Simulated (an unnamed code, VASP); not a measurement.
# NaW in VASP and in the unnamed code

```
W Na
1.0
     3.10112    0.00000    0.00000
     0.00000    3.10112    0.00000
     0.00000    0.00000    3.10112
W Na
1 1
Cartesian
  1.5506 1.5506 1.5506
  0.0000 0.0000 0.0000
```

The cell was built by a generator and needn't be a form met in nature.

Alike in both runs: functional PBEsol; k mesh 10 × 10 × 10; no spin polarisation.

The unnamed code relaxed the structure, and its values are those at the end. VASP's run is a single point on that final structure, the one shown.

```csv
,VASP,unnamed code
version,VASP 6.6.1,unnamed code
potentials or method,"VASP PAW PBE potentials, release 64 (W_sv, Na_pv)",PAW plane waves
plane-wave cutoff (eV),520,420
occupations,"fermi-dirac, width 0.1 eV",fermi-dirac
valence electrons in the cell,21,23
```

```tsv
	VASP	unnamed code	unnamed code less VASP
pressure (GPa)	20.5	20.0	-0.55
```

The two sets of potentials don't hold the same shells in valence.

Caveats: so large a pressure means that the cell lies far from this level's equilibrium, or that cutoff or potentials fall short (VASP); the potentials were made for another functional, which shifts forces and pressure (VASP). Spin-orbit coupling is left out, which matters for the levels of W.

Run times:

- unnamed code: 10 s of wall time on 2 threads of an Arm Neoverse V2, started by `dft run input.yaml --threads 2 --pin off --max-ram 3584MiB --backend cpu --events-out ev --progress --plain --runs-dir out`.

Each time is that of a single run on a shared host, so it is rough. The unnamed code's time covers its whole relaxation, of 6 steps. The unnamed code was a development build. These times show the scale of the cost.
